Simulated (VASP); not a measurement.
These are r2SCAN meta-GGA, VASP's PBE PAW potentials (set 64) (plane waves; VASP 6.6.1) values and carry that method's errors.

VASP ran on this input.

INCAR:
```
SYSTEM  =  KVF3
PREC  =  Accurate; ENCUT  =  520; LREAL  =  .FALSE.
LASPH  =  .TRUE.
EDIFF  =  1E-6; NELM  =  100; ALGO  =  Normal
LMAXMIX  =  4; LMIXTAU  =  .TRUE.
ISMEAR  =  0; SIGMA  =  0.05
METAGGA  =  R2SCAN
ISPIN  =  2
IBRION  =  2; NSW  =  60; ISIF  =  3
EDIFFG  =  -0.02
LWAVE  =  .FALSE.; LCHARG  =  .FALSE.; LORBIT  =  10
```

File KPOINTS:
```
Automatic
0
G
  5 5 5
0 0 0
```

**POSCAR**
```
KVF3
1.0
  4.1095290129   0.0000000000   0.0000000000
  0.0000000000   4.1095290129   0.0000000000
  0.0000000000   0.0000000000   4.1095290129
K V F
1 1 3
Cart
  0.0000000000   0.0000000000   0.0000000000
  2.0547645065   2.0547645065   2.0547645065
  0.0000000000   2.0547645065   2.0547645065
  2.0547645065   0.0000000000   2.0547645065
  2.0547645065   2.0547645065   0.0000000000
```

POTCAR, in this order: K_sv V_sv F (PBE.64 set). Program: vasp_std. The INCAR's line for the spin-polarised start is left out here.

Question: What will the output report for the number of irreducible k-points (NKPTS), number of bands (NBANDS), largest plane-wave count, number of space-group operations, FFT grid (NGX, NGY, NGZ)?

Answer: 
```json
{
 "number of irreducible k-points (NKPTS)": "10",
 "number of bands (NBANDS)": "26",
 "largest_plane_wave_count": "1887",
 "number_of_space_group_operations": "48",
 "FFT grid (NGX, NGY, NGZ)": "32 × 32 × 32"
}
```

The structure comes from a computed database's KVF3 entry (Pm-3m); how it stands against other phases isn't given here. This run relaxes it. Symmetry was kept, so distortions that lower it aren't found. The start is the result of an earlier pass.
